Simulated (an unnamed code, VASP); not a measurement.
**Cross-check of SiTe2 between VASP and the unnamed code**

One calculation is typed for both programs; each brings its own data sets. How far apart do they land? The cell is generated by rule, not measured, and may not be a known phase. The cell is taken from a series of runs on this material, whose earlier steps may have relaxed, scaled, displaced or heated it; both programs get it as it stands.

Calculated with the unnamed code; plane waves, with VASP 6.6.1 beside it; r2SCAN.

The structure was built from a prototype and need not be the compound's stable phase.

### Step 1. Set-up

Symmetry: P4_2/mnm, No. 136, tetragonal system. Conventional cell: a = 6.474 Å, b = 6.474 Å, c = 4.031 Å, α = 90.00°, β = 90.00°, γ = 90.00°. Si has 6 Te at 2.71 to 2.77 Å nearest. Te has 3 Si at 2.71 to 2.77 Å nearest. Farther neighbours and most contacts between anions are not listed.

### Step 2. The unnamed code: relaxation of cell and atoms, r2SCAN

The unnamed code runs on its default PAW (the set named soft_2) files.

The relaxed volume is the usual yardstick between codes: in a stiff, nearly cubic crystal its relative difference is about their pressure difference at one cell divided by the bulk modulus.

input.yaml

```yaml
crystal:
  lattice:
    - [6.4742464276, 0.0, 0.0]
    - [0.0, 6.4742464276, 0.0]
    - [0.0, 0.0, 4.0313817605]
  atoms:
    - { symbol: Si, position: [0.0, 0.0, 0.0] }
    - { symbol: Si, position: [0.5, 0.5, 0.5] }
    - { symbol: Te, position: [0.3022545974, 0.3022545974, 0.0] }
    - { symbol: Te, position: [0.6977454026, 0.6977454026, 0.0] }
    - { symbol: Te, position: [0.8022545974, 0.1977454026, 0.5] }
    - { symbol: Te, position: [0.1977454026, 0.8022545974, 0.5] }
kpoints:
  mp_grid: { grid: [6, 6, 12] }
hamiltonian:
  xc: r2scan
scf:
  occupations: { method: methfessel_paxton, width: 0.2 }
output:
  forces: true
  stress: true
  eigenvalues: true
relax:
  adjacent_minimum: "off"
  f_tol: 0.001
  max_steps: 60
  cell: { stress_tol: 0.01 }
```

Command:

```sh
> dft run input.yaml --threads 8 --pin off --max-ram 14336MiB --backend cpu --events-out ev --progress --plain --runs-dir out
```

Numbers of over 12 decimals in the logs are rounded to 6 here.

Log:

```text
Engine: dft, aarch64-unknown-linux-gnu
Pseudopotentials: kind: paw
Pseudopotential: Si, paw, valence charge 4, recommended cutoff 500 eV (meta_gga), Si.paw
Pseudopotential: Te, paw, valence charge 16, recommended cutoff 500 eV (meta_gga), Te.paw
Functional definition: r2SCAN
  parameter k0 = 0.174
  parameter k1 = 0.065
  parameter a1 = 4.9479
  exchange = r2scan_x(k0 = k0, k1 = k1, a1 = a1)
  correlation = r2scan_c
Crystal: 6 atoms, lattice volume = 168.979 Å³
Basis set: ecut = 500 eV, 4291 PW (Γ), exchange–correlation on 192×192×120 points (64 copies of the dense FFT grid, shifted against one another)
Bands: 44, of which v1, the nominal top of the filled ones, is band 36 counted from 1 (35 counted from 0)
Symmetry: 16 space group operations
Space group: P42/mnm (ITA 136), of the structure as read, at distance tolerance 5.5e-5 Å
k-points: 70 of 432
Non-local potential: Si, projectors of the file, l = 0: 2, l = 1: 2, l = 2: 2
Non-local potential: Te, projectors of the file, l = 0: 2, l = 1: 2, l = 2: 2, l = 3: 2
PAW form: soft (Blöchl's): semilocal exchange-correlation on the pseudo side does not see the compensation charge
PAW frozen core: Si, regenerated for the run's functional (the file was generated under x = pbe(κ = 0.804, μ = 0.219515), c = pbe(β = 0.066725))
PAW frozen core: Te, regenerated for the run's functional (the file was generated under x = pbe(κ = 0.804, μ = 0.219515), c = pbe(β = 0.066725))
PAW one-centre angular grid: Si, 302 points (default); XC on 160 Gauss nodes
PAW one-centre angular grid: Te, 590 points (default); XC on 160 Gauss nodes
Initial density: superposition of atomic densities (neutral atoms: chi_scale 0, normalization atom), corrected by the library's trained network
Initial wavefunctions: pseudopotential atomic-orbital guess
Functional: x = r2scan, c = r2scan; τ floored in thin density (d = 2e-4 eV/Å³)
SCF iter   1: F=—  HF=-29255.769040 eV  |F-HF|=—  |Δ(HF+E_count)|=         —  Δρ=5.01e-3  dr2=8.12e-2  dr2_τ=8.07e-3  ethr=1.77e-3  ⟨swp⟩=7.3  Hψ=12980  notcnv=0
preconditioner: auto → Kerker (q_TF=auto, 2.367 Å⁻¹)  [metal: Δε(μ)=0.007 eV  Ē_g=8.742 eV  σ=0.200 eV  W_gap=0.03  n_scr=38 (ndim 8)  ℏωp=16.2 eV  f_vac=0.000  D(μ)=3.31/eV (n_scr^D=18)]
SCF iter   2: F=—  HF=-29255.807335 eV  |F-HF|=—  |Δ(HF+E_count)|=   3.83e-2  S|Δr|=    0.00e0  Δρ=3.06e-3  dr2=2.71e-2  dr2_τ=1.03e-4  ethr=1.13e-4  ⟨swp⟩=2.0  Hψ=4375  notcnv=0
SCF iter   3: F=—  HF=-29255.802794 eV  |F-HF|=—  |Δ(HF+E_count)|=   4.54e-3  S|Δr|=    0.00e0  Δρ=5.39e-4  dr2=4.90e-4  dr2_τ=1.25e-5  ethr=3.76e-5  ⟨swp⟩=2.0  Hψ=3722  notcnv=0
SCF iter   4: F=—  HF=-29255.802866 eV  |F-HF|=—  |Δ(HF+E_count)|=   7.18e-5  S|Δr|=    0.00e0  Δρ=2.33e-4  dr2=1.64e-4  dr2_τ=9.39e-7  ethr=6.80e-7  ⟨swp⟩=3.0  Hψ=6173  notcnv=0
SCF iter   5: F=—  HF=-29255.802878 eV  |F-HF|=—  |Δ(HF+E_count)|=   1.22e-5  S|Δr|=    0.00e0  Δρ=8.57e-5  dr2=3.49e-5  dr2_τ=2.05e-7  ethr=2.28e-7  ⟨swp⟩=2.2  Hψ=3591  notcnv=0
SCF iter   6: F=—  HF=-29255.802907 eV  |F-HF|=—  |Δ(HF+E_count)|=   2.90e-5  S|Δr|=    0.00e0  Δρ=3.02e-5  dr2=3.49e-6  dr2_τ=1.67e-8  ethr=4.85e-8  ⟨swp⟩=2.0  Hψ=3973  notcnv=0
SCF iter   7: F=—  HF=-29255.802908 eV  |F-HF|=—  |Δ(HF+E_count)|=   6.41e-7  S|Δr|=    0.00e0  Δρ=9.26e-6  dr2=1.67e-7  dr2_τ=2.68e-9  ethr=4.84e-9  ⟨swp⟩=2.0  Hψ=4038  notcnv=0
SCF iter   8: F=-29255.802908 eV  HF=-29255.802908 eV  |F-HF|=2.18e-9  |Δ(HF+E_count)|=   3.27e-8  S|Δr|=    0.00e0  Δρ=2.75e-6  dr2=1.40e-8  dr2_τ=4.88e-10  ethr=1.39e-10  ⟨swp⟩=11.3  Hψ=13254  notcnv=0
SCF 1 converged in 8 iterations: F = -29255.802908 eV  dr2 = 1.40e-8
  greatest PAW one-centre occupation: 0.997 electrons in one spin orbital (limit 2), on the Te atom at site 3 (counted from 0), in its partial waves of l = 2
relax step   1: F+E_penalty+E_count = -29255.80290756 eV  Δ(F+E_penalty+E_count) = +0.000e0 eV  max|allowed force component| = 8.520e-3 eV/Å  Δτ_max = 0.0000 Å  P = +0.024 GPa  Ω = 168.979 Å³  (8 SCF iters, dr2 threshold 1.00e-7 eV, accepted)
[...]
relax step   4: F+E_penalty+E_count = -29255.80314528 eV  Δ(F+E_penalty+E_count) = -1.582e-5 eV  max|allowed force component| = 1.625e-4 eV/Å  Δτ_max = 0.0006 Å  P = -0.001 GPa  Ω = 169.069 Å³  energy of the carried Pulay correction = -9.195e-6 eV  (6 SCF iters, dr2 threshold 1.95e-9 eV, accepted)
[...]
relax step   5: F+E_penalty+E_count = -29255.80315620 eV  Δ(F+E_penalty+E_count) = -1.092e-5 eV  max|allowed force component| = 1.612e-4 eV/Å  Δτ_max = 0.0000 Å  P = -0.001 GPa  Ω = 169.069 Å³  stress off target by 4.32e-3 GPa  SCF on the basis re-selected at this cell (its energy is not comparable with the rows above)  (6 SCF iters)
basis re-selected at this cell: Δ(F+E_penalty+E_count) = -1.092e-5 eV, ΔP = +0.000 GPa vs the last step (what re-selecting the basis moved, of the pressure what is left beyond the Pulay correction that the steps carried, after the strain that the cell walked since its last selection, with what the two solves' SCF thresholds leave and, on support functions, any second-order correction that the steps lacked; it is no m [...]
SCF converged after 6 iterations
Stability not checked: this state was not tested for a lower state beside it, because cold or Methfessel-Paxton smearing, or corrected tetrahedra, fill the levels in a way that the test cannot read (fill_not_monotonic; see scf.lower_state_search)
Free energy (F): -29255.803156 eV
Harris-Foulkes:  -29255.803156 eV  (|F-HF|=0.00e0)
Internal energy: -29255.803518 eV  (E = F + TS)
E sigma→0 (E₀):  -29255.803247 eV
Entropy (-TS):   0.000361 eV (0.060 meV/atom)
Fermi energy:    8.344207 eV
Step filling:    the computed levels leave a gap of 0.0022 eV = 0.0 smearing widths at the electron count; against every level under it full and every level over it empty, smearing changes F+E_penalty+E_count by +0.825 meV and its σ→0 estimate by +0.735 meV
--- Per-component energies (eV) ---
  E_band       = -1083.838707
  E_kinetic    = 801.014899
  E_local      = -5257.539186  (includes V_loc(G=0)·N_el)
  E_nonlocal   = -1193.894780
  E_hartree    = 3325.447301
  E_xc         = -562.332218
  E_vxc        = -544.833923  (∫ρ·V_xc dr)
  E_paw        = -19784.266270  (= ΣΔE_a)
  E_vpaw       = -1570.826694  (= ΣTr[D̂ρ^β])
  E_aug_tail   = -0.000147  (compensation charges beyond the density's cutoff)
  E_vtau       = 31.346561  (kinetic-family band-sum trace: ∫τ·v_τ [+ j·A + Jᵃ·Aᵃ] dr)
  E_ewald      = -6585.219673
  E_core_change = 0.986556  (= ΣΔE_core)
  E_smearing   = 0.000361  (= −TS)
  E_closure    = -0.000000  (closes the sum)
  Σ components = -29255.803156   (vs F -29255.803156, Δ=0.00e0)
--- Forces (eV/Å), atoms counted from 1 ---
  atom   1  Si    -0.00000000     0.00000000     0.00000000
  atom   2  Si     0.00000000    -0.00000000     0.00000000
  atom   3  Te     0.00016116     0.00016116     0.00000000
  atom   4  Te    -0.00016116    -0.00016116     0.00000000
  atom   5  Te     0.00016116    -0.00016116     0.00000000
  atom   6  Te    -0.00016116     0.00016116     0.00000000
  max |Σ_I F_I| component: 2.60e-18 eV/Å
--- Stress (GPa, compression-positive) ---
        0.001161       0.000000       0.000000
        0.000000       0.001161       0.000000
        0.000000       0.000000      -0.004318
  P = ⅓ Tr σ = -0.0007 GPa (-0.007 kbar)
--- Band table (eV; the first three rows and the last of 70) ---
  k-point 0: bands = [... 32 lower, 7.3473, 7.3473, 8.4306, 8.4306, 8.8177, 9.2756, 10.4549, 10.4549, ... 4 higher]
  k-point 1: bands = [... 32 lower, 6.8280, 7.7168, 8.4916, 8.4916, 9.1715, 9.2350, 10.7743, 10.7743, ... 4 higher]
  k-point 2: bands = [... 32 lower, 5.9169, 8.3202, 8.3202, 8.4108, 8.8579, 10.1906, 11.1121, 11.3737, ... 4 higher]
  k-point 69: bands = [... 32 lower, 7.1871, 7.1871, 7.6281, 7.6281, 8.2149, 8.2149, 11.8597, 11.8597, ... 4 higher]
--- Relaxed structure (4 steps of the walk, 4 accepted, 1 SCFs on fresh bases) ---
  F+E_penalty+E_count = -29255.80315620 eV   max|allowed force component| = 1.612e-4 eV/Å   (the final SCF, on the basis selected at the relaxed cell)
  cell:  # Å, volume = 169.0688 Å³
    - [6.483618, 0, 0.0]
    - [0, 6.483618, 0.0]
    - [0.0, 0.0, 4.021875]
  atoms:
    - { symbol: Si, position: [0, 0, 0.0] }
    - { symbol: Si, position: [0.500000, 0.500000, 0.500000] }
    - { symbol: Te, position: [0.302007, 0.302007, 0.0] }
    - { symbol: Te, position: [0.697993, 0.697993, 0.0] }
    - { symbol: Te, position: [0.802007, 0.197993, 0.500000] }
    - { symbol: Te, position: [0.197993, 0.802007, 0.500000] }
```

It took 68 s on 8 threads of Arm Neoverse N1, shared host; peak memory 1.3 GiB.

[end of part 1 of 2]

[Lines on the potential files, build, host, timing and source positions are cut from VASP's logs without a mark.]

[Logs are printed without paths, hosts, clocks, repeated set-up lines and the standing remarks that a program may print on its own settings, such as how far it seeks lower states.]

[Hosts, paths, dates, database ids (printed as entryN), source tags and the programs' standing remarks are cut or masked in the printed files.]

[VASP runs that did not converge can be left out without a line of their own.]
